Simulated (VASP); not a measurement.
Data:

```xyz
2
Lattice="2.9750 0.0000 0.0000 0.0000 2.9750 0.0000 0.0000 0.0000 2.9750" Properties=species:S:1:pos:R:3 pbc="T T T"
Al     1.4875     1.4875     1.4875
Ru     0.0000     0.0000     0.0000
```

The numbers are results of PBEsol GGA, VASP's PBE PAW potentials (set 64) (plane waves; VASP), not measurements. Numerical set-up: 480 eV cut-off, 16×16×16 Γ-centred mesh, first-order Methfessel-Paxton smearing of 0.10 eV, potentials Al Ru_pv.

Stress in GPa, positive for a compressed cell; the cube axes lie along x, y and z, and the ions stay on their sites.

| strain | σxx | σyy | σzz |
|---|---|---|---|
| none | 0.36 | 0.36 | 0.36 |
| εzz = +0.5 % | -0.46 | -0.46 | -1.29 |
| εzz = -0.5 % | 1.19 | 1.19 | 2.06 |
| εzz = +1.0 % | -1.25 | -1.25 | -2.89 |
| εzz = -1.0 % | 2.05 | 2.05 | 3.84 |
| εzz = +1.5 % | -2.01 | -2.01 | -4.43 |
| εzz = -1.5 % | 2.93 | 2.93 | 5.68 |
| εzz = +2.0 % | -2.76 | -2.76 | -5.94 |
| εzz = -2.0 % | 3.83 | 3.83 | 7.61 |

Fit C11 and C12 to these rows, and predict the stress for εzz = -3.0 %.

Least squares on Δσ_i = −C11 ε_i − C12 (ε_j + ε_k) over all components shown gives C11 = 338 GPa and C12 = 165 GPa, and so σxx, σyy, σzz = 5.30, 5.30, 10.49 GPa. The run gave 5.69, 5.69, 11.69 GPa; the difference holds the non-linear terms and numerical noise.

Left out are shears, moved atoms, failed runs and, from the fit, strains over 2.5 %.

The compound is RuAl in the CsCl type structure. The electron count is odd and the run is not spin-polarised, which forces a metal.
